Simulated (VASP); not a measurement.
# Ca2GeN2 (R-3m) in VASP: single point with PBE

Aim: the single point of Ca2GeN2 with PBE.

Program: VASP 6.6.1. These are calculated values, not measurements. Logs are shortened: lines on timing, memory, paths and dates and some standing lists are left out, and cuts for length are marked.

**1. The cell of the first run**

The structure is trigonal, space group R-3m (No. 166). The conventional cell has a = 5.290 Å, b = 5.290 Å, c = 12.260 Å, α = 90.00°, β = 90.00°, γ = 120.00°. Ca (site symmetry 3m) has 4 N at 2.42 to 3.10 Å and 4 Ge at 3.13 to 3.20 Å within 3.3 Å. Ge (site symmetry -3m) has 8 Ca at 3.13 to 3.20 Å and 12 N at 3.39 to 4.03 Å within 4.1 Å. N (site symmetry 3m) has 1 N at 1.16 Å within 1.6 Å.

The cell was generated, and may not be a known phase.

**2. Single point, PBE**

File INCAR:

```
SYSTEM = Ca2GeN2
ALGO = Normal ; EDIFF = 1E-6
ENCUT = 600 ; GGA = PE
GGA_COMPAT = .False. ; ISIF = 2
ISMEAR = 0 ; LASPH = .True.
LCHARG = .True. ; LELF = .True.
LREAL = .False. ; LVHAR = .True.
LWAVE = .False. ; NBANDS = 30
NELM = 120 ; PREC = Accurate
SIGMA = 0.15
```

File KPOINTS:

```
k-points
0
Gamma
  3 3 3
  0 0 0
```

File POSCAR:

```
Ca2GeN2
1.0
    2.6450062040      1.5270950455      4.0865193955
   -2.6450062040      1.5270950455      4.0865193955
    0.0000000000     -3.0541900861      4.0865193974
Ca Ge N
2 1 2
Direct
    0.2445695915      0.2445695915      0.2445695915
    0.7554304085      0.7554304085      0.7554304085
    0.5000000000      0.5000000000      0.5000000000
    0.9525539491      0.9525539491      0.9525539491
    0.0474460509      0.0474460509      0.0474460509
```

Potentials or basis: VASP PAW PBE potentials, release 64 (Ca_sv, Ge_d, N).

The run is started by

```
> cat potpaw_PBE.64/Ca_sv/POTCAR potpaw_PBE.64/Ge_d/POTCAR potpaw_PBE.64/N/POTCAR > POTCAR
> mpirun -np 1 vasp_std > vasp.out
```

OUTCAR:

```text
SYSTEM = Ca2GeN2
   EDIFF = 1E-6
   ENCUT = 600
   GGA = PE
   ISIF = 2
   ISMEAR = 0
   LASPH = .True.
   LREAL = .False.
   NELM = 120
   PREC = Accurate

 ion  position               nearest neighbor table
   1  0.245  0.245  0.245-   5 2.42
   2  0.755  0.755  0.755-   4 2.42
   3  0.500  0.500  0.500-
   4  0.953  0.953  0.953-   5 1.16   2 2.42
   5  0.047  0.047  0.047-   4 1.16   1 2.42

  LATTYP: Found a trigonal (rhomboedric) cell.
 ALAT       =     5.1017367501
 COS(alpha) =     0.4624148106

  Lattice vectors:

 A1 = (   2.6450062040,   1.5270950455,   4.0865193955)
 A2 = (  -2.6450062040,   1.5270950455,   4.0865193955)
 A3 = (   0.0000000000,  -3.0541900861,   4.0865193974)

Analysis of symmetry for initial positions (statically):
=====================================================================
 Subroutine PRICEL returns:
 Original cell was already a primitive cell.

 Routine SETGRP: Setting up the symmetry group for a
 trigonal (rhombohedral) supercell.

 Subroutine GETGRP returns: Found 12 space group operations
 (whereof 12 operations were pure point group operations)
 out of a pool of 12 trial point group operations.

The static configuration has the point symmetry D_3d.

Analysis of symmetry for dynamics (positions and initial velocities):
=====================================================================
 Subroutine PRICEL returns:
 Original cell was already a primitive cell.

 Routine SETGRP: Setting up the symmetry group for a
 trigonal (rhombohedral) supercell.

 Subroutine GETGRP returns: Found 12 space group operations
 (whereof 12 operations were pure point group operations)
 out of a pool of 12 trial point group operations.

The dynamic configuration has the point symmetry D_3d.

 Subroutine INISYM returns: Found 12 space group operations
 (whereof 12 operations are pure point group operations),
 and found     1 'primitive' translations

----------------------------------------------------------------------------------------

                                     Primitive cell

  volume of cell :      99.0370

  direct lattice vectors                    reciprocal lattice vectors
     2.645006204  1.527095046  4.086519395     0.189035473  0.109139682  0.081569008
    -2.645006204  1.527095046  4.086519395    -0.189035473  0.109139682  0.081569008
     0.000000000 -3.054190086  4.086519397     0.000000000 -0.218279363  0.081569008

  length of vectors
     5.101736750  5.101736750  5.101736750     0.233022281  0.233022281  0.233022281

  position of ions in fractional coordinates (direct lattice)
     0.244569592  0.244569592  0.244569592
     0.755430408  0.755430408  0.755430408
     0.500000000  0.500000000  0.500000000
     0.952553949  0.952553949  0.952553949
     0.047446051  0.047446051  0.047446051

  ion indices of the primitive-cell ions
   primitive index   ion index
                 1           1
                 2           2
                 3           3
                 4           4
                 5           5

----------------------------------------------------------------------------------------

 KPOINTS: k-points

Automatic generation of k-mesh.
 Grid dimensions read from file:
 generate k-points for:    3    3    3

 Generating k-lattice:

  Cartesian coordinates                     Fractional coordinates (reciprocal lattice)
     0.063011824  0.036379894  0.027189669     0.333333333  0.000000000 -0.000000000
    -0.063011824  0.036379894  0.027189669     0.000000000  0.333333333 -0.000000000
     0.000000000 -0.072759788  0.027189669     0.000000000  0.000000000  0.333333333

  Length of vectors
     0.077674094  0.077674094  0.077674094

  Shift w.r.t. Gamma in fractional coordinates (k-lattice)
     0.000000000  0.000000000  0.000000000

 Subroutine IBZKPT returns following result:
 ===========================================

 Found      6 irreducible k-points:

 Following reciprocal coordinates:
            Coordinates               Weight
  0.000000  0.000000  0.000000      1.000000
  0.333333  0.000000  0.000000      6.000000
  0.333333  0.333333  0.000000      6.000000
 -0.333333  0.333333  0.000000      6.000000
  0.333333  0.333333  0.333333      2.000000
 -0.333333  0.333333  0.333333      6.000000
   k-points           NKPTS =      6   k-points in BZ     NKDIM =      6   number of bands    NBANDS=     30
   number of dos      NEDOS =    301   number of ions     NIONS =      5
   total plane-waves  NPLWV =  74088
   dimension x,y,z NGX =    42 NGY =   42 NGZ =   42
   dimension x,y,z NGXF=    84 NGYF=   84 NGZF=   84
   ions per type =               2   1   2
   NGX,Y,Z   is equivalent  to a cutoff of  13.69, 13.69, 13.69 a.u.
   NGXF,Y,Z  is equivalent  to a cutoff of  27.37, 27.37, 27.37 a.u.
 SYSTEM =  Ca2GeN2
   PREC   = accura    normal or accurate (medium, high low for compatibility)
   ISTART =      0    job   : 0-new  1-cont  2-samecut
   ICHARG =      2    charge: 1-file 2-atom 10-const
   ISPIN  =      1    spin polarized calculation?
   LNONCOLLINEAR =      F non collinear calculations
   LSORBIT =      F    spin-orbit coupling
   LASPH  =      T    aspherical Exc in radial PAW
   ENCUT  =  600.0 eV  44.10 Ry    6.64 a.u.  10.19 10.19 10.19*2*pi/ulx,y,z
   NELM   =    120;   NELMIN=  2; NELMDL= -5     # of ELM steps
   EDIFF  = 0.1E-05   stopping-criterion for ELM
   LREAL  =      F    real-space projection
   EDIFFG = 0.1E-04   stopping-criterion for IOM
   NSW    =      0    number of steps for IOM
   IBRION =     -1    ionic relax: 0-MD 1-quasi-New 2-CG
   NFREE  =      0    steps in history (QN), initial steepest desc. (CG)
   ISIF   =      2    stress and relaxation
   ISYM   =      2    0-nonsym 1-usesym 2-fastsym
   POTIM  = 0.5000    time-step for ionic-motion
   TEBEG  =    0.0;   TEEND  =   0.0 temperature during run
   PSTRESS=    0.0 pullay stress
   NELECT =      44.0000    total number of electrons
   NUPDOWN=      -1.0000    fix difference up-down
   EMIN   =  10.00;   EMAX   =-10.00  energy-range for DOS
   EFERMI =   0.00;   METHOD = LEGACY
   ISMEAR =     0;   SIGMA  =   0.15  broadening in eV -4-tet -1-fermi 0-gaus
   EFERMI_NEDOS =   21; number of points for ismear=-14 and -15
   IALGO  =     38    algorithm
   IMIX   =      4    mixing-type and parameters
     AMIX     =   0.40;   BMIX     =  1.00
     AMIX_MAG =   1.60;   BMIX_MAG =  1.00
  volume/ion in A,a.u.               =      19.81       133.67
  Fermi-wavevector in a.u.,A,eV,Ry     =   1.249184  2.360616 21.231368  1.560462
  Thomas-Fermi vector in A             =   2.383237
   LORBIT       =      0    0 simple, 1 ext, 2 COOP (PROOUT), +10 PAW based schemes
   GGA     = PE    functional components
   LHFCALC =     F    Hartree Fock is set to
   AEXX    =    0.0000 exact exchange contribution
   IVDW    =     0    specifies the selected vdW correction
   LEPSILON=     F    determine dielectric tensor
   LRPA    =     F    only Hartree local field effects (RPA)
 non-spin polarized calculation
 Gauss-broadening in eV      SIGMA  =   0.15
  energy-cutoff  :      600.00
  volume of cell :       99.04
 maximum number of plane-waves:      3312
 NGX is ok and might be reduce to    42
   NGX = 21   NGY = 21   NGZ = 21

 number of electron      44.0000005 magnetization

 Free energy of the ion-electron system (eV)
  ---------------------------------------------------
  ext. energy  EPLUGINS =         0.00000000
  ---------------------------------------------------
  free energy    TOTEN  =       -26.63522177 eV

  energy without entropy =      -26.61250131  energy(sigma->0) =      -26.62386154

 E-fermi :   3.7067     XC(G=0):  -9.4964

 val. band max:        3.5852722105   @ k =   0.3333   0.3333   0.0000
 cond. band min:       3.7139147168   @ k =   0.0000   0.0000   0.0000
 fundamental gap:      0.1286425063
 Fermi energy:         3.7067301411

 k-point     1 :       0.0000    0.0000    0.0000
  band No.  band energies     occupation
      1     -37.3031      2.00000
      2     -37.2694      2.00000
      3     -19.4912      2.00000
      4     -19.4487      2.00000
      5     -19.4487      2.00000
      6     -19.4155      2.00000
[... 22 lines left out ...]
     29       8.4131      0.00000
     30       8.4131      0.00000

 k-point     2 :       0.3333    0.0000    0.0000
  band No.  band energies     occupation
      1     -37.2946      2.00000
      2     -37.2775      2.00000
      3     -19.5131      2.00000
      4     -19.4466      2.00000
      5     -19.4445      2.00000
      6     -19.4156      2.00000
[... 22 lines left out ...]
     29       7.7232      0.00000
     30       7.9512      0.00000

 k-point     3 :       0.3333    0.3333    0.0000
  band No.  band energies     occupation
      1     -37.2944      2.00000
      2     -37.2774      2.00000
      3     -19.5307      2.00000
      4     -19.4461      2.00000
      5     -19.4429      2.00000
      6     -19.4146      2.00000
[... 22 lines left out ...]
     29       7.9566      0.00000
     30       8.2182      0.00000

 k-point     4 :      -0.3333    0.3333    0.0000
  band No.  band energies     occupation
      1     -37.2859      2.00000
      2     -37.2859      2.00000
      3     -19.5371      2.00000
      4     -19.4439      2.00000
      5     -19.4436      2.00000
      6     -19.4143      2.00000
[... 22 lines left out ...]
     29       7.5549      0.00000
     30       7.8815      0.00000

 k-point     5 :       0.3333    0.3333    0.3333
  band No.  band energies     occupation
      1     -37.2952      2.00000
      2     -37.2767      2.00000
      3     -19.5235      2.00000
      4     -19.4480      2.00000
      5     -19.4480      2.00000
      6     -19.4119      2.00000
[... 22 lines left out ...]
     29       7.7735      0.00000
     30       8.1551      0.00000

 k-point     6 :      -0.3333    0.3333    0.3333
  band No.  band energies     occupation
      1     -37.2884      2.00000
      2     -37.2833      2.00000
      3     -19.5430      2.00000
      4     -19.4459      2.00000
      5     -19.4413      2.00000
      6     -19.4124      2.00000
[... 22 lines left out ...]
     29       7.4604      0.00000
     30       8.0676      0.00000

------------------------ aborting loop because EDIFF is reached ----------------------------------------

  FORCE on cell =-STRESS in cart. coord.  units (eV):
  Direction    XX          YY          ZZ          XY          YZ          ZX
  --------------------------------------------------------------------------------------
  -------------------------------------------------------------------------------------
  Total       -0.0594016     -0.0594016      0.9058883      0.0000000      0.0000000      0.0000000
  in kB       -0.9609726     -0.9609726     14.6550617      0.0000000      0.0000000      0.0000000
  external PRESSURE =       4.2443722 kB  Pullay stress =       0.0000000 kB

 VOLUME and BASIS-vectors are now :
 -----------------------------------------------------------------------------
  energy-cutoff  :      600.00
  volume of cell :       99.04
      direct lattice vectors                 reciprocal lattice vectors
     2.645006204  1.527095046  4.086519395     0.189035473  0.109139682  0.081569008
    -2.645006204  1.527095046  4.086519395    -0.189035473  0.109139682  0.081569008
     0.000000000 -3.054190086  4.086519397     0.000000000 -0.218279363  0.081569008

 POSITION                                       TOTAL-FORCE (eV/Angst)
 -----------------------------------------------------------------------------------
      0.00000      0.00000      2.99832         0.000000     -0.000000     -0.002828
      0.00000      0.00000      9.26124         0.000000      0.000000      0.002828
      0.00000      0.00000      6.12978        -0.000000     -0.000000      0.000000
      0.00000      0.00000     11.67789         0.000000     -0.000000     -0.689120
      0.00000      0.00000      0.58167         0.000000      0.000000      0.689120
 -----------------------------------------------------------------------------------
    total drift:                                0.000000      0.000000     -0.000000

  FREE ENERGIE OF THE ION-ELECTRON SYSTEM (eV)
  ---------------------------------------------------
  free  energy   TOTEN  =       -26.6352217735 eV

  energy  without entropy=      -26.6125013116  energy(sigma->0) =      -26.62386154
```

Wall time 37 s (1 thread of Intel Xeon 8481C, shared host); peak memory 0.26 GiB.

Results:

* Free energy: -26.6352 eV
* Pressure: 0.4 GPa
* Largest force: 0.689 eV/Å
* Band gap on the k mesh: zero (bands 22 and 23 overlap by 0.13 eV)

Forces on the atoms (eV/Å):
```
Ca   0.000  0.000 -0.003
Ca   0.000  0.000  0.003
Ge   0.000  0.000  0.000
N    0.000  0.000 -0.689
N    0.000  0.000  0.689
```

Stress tensor (GPa, compression positive):
```
-0.10  0.00  0.00
 0.00 -0.10  0.00
 0.00  0.00  1.47
```

Caveat: the k points lie up to 0.49 Å⁻¹ apart; the standard files for N, O and F lose accuracy on very short bonds.

The gap in the log of VASP goes by the Fermi energy; the results here count the filled bands.